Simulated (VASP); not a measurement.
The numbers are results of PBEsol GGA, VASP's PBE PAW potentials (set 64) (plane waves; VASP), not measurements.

The input files of a VASP run:

### INCAR
```
SYSTEM = Cu3Au
PREC = Accurate
ENCUT = 520
EDIFF = 1E-7
NELM = 100
ALGO = Normal
LREAL = .FALSE.
LASPH = .TRUE.
ISMEAR = 1
SIGMA = 0.1
GGA = PS
LMAXMIX = 6
LWAVE = .FALSE.
LCHARG = .FALSE.
ISIF = 2
```

KPOINTS:
```
Regular mesh
0
Gamma
  8 8 8
```

POSCAR:
```
Cu3Au
7.3604870
  0.4999999976   0.0000000000   0.0000000000
  0.0000000000   0.4999999976   0.0000000000
  0.0000000000   0.0000000000   0.4999999976
Cu Au
3 1
Direct
  0.0000000000   0.5000000000   0.5000000000
  0.5000000000   0.0000000000   0.5000000000
  0.5000000000   0.5000000000   0.0000000000
  0.0000000000   0.0000000000   0.0000000000
```

POTCAR, in this order: Cu Au (PBE.64 set). Program: vasp_std.

Unless said otherwise, spin-orbit coupling is left out, though it shifts the bands of the heavy elements here.

**Question.** Predict the energy per atom (σ→0), pressure, band gap (on the k-mesh).

**Answer.** 
```yaml
energy per atom (σ→0): -4.251 eV/atom
band gap (on the k-mesh): none (metal, semimetal or under 0.01 eV)
pressure: 5.59 GPa
```

OSZICAR:
```
...
DAV:   9    -0.170385552433E+02    0.71580E-03   -0.35149E-01  2798   0.143E+01    0.210E+00
DAV:  10    -0.170056716655E+02    0.32884E-01   -0.16021E-01  2950   0.107E+01    0.176E-01
DAV:  11    -0.170066330277E+02   -0.96136E-03   -0.13222E-02  2604   0.131E+00    0.215E-01
DAV:  12    -0.170064917325E+02    0.14130E-03   -0.33633E-04  2776   0.235E-01    0.755E-02
DAV:  13    -0.170064645159E+02    0.27217E-04   -0.16584E-04  2758   0.154E-01    0.775E-03
DAV:  14    -0.170064647412E+02   -0.22532E-06   -0.13570E-05  2288   0.528E-02    0.805E-03
DAV:  15    -0.170064648304E+02   -0.89185E-07   -0.26254E-07  1478   0.102E-02
   1 F= -.17006465E+02 E0= -.17005307E+02  d E =-.347467E-02
```

The compound is Cu3Au in the L1_2 structure. This cell is one point of a volume scan, at 0.97 of the reference volume.
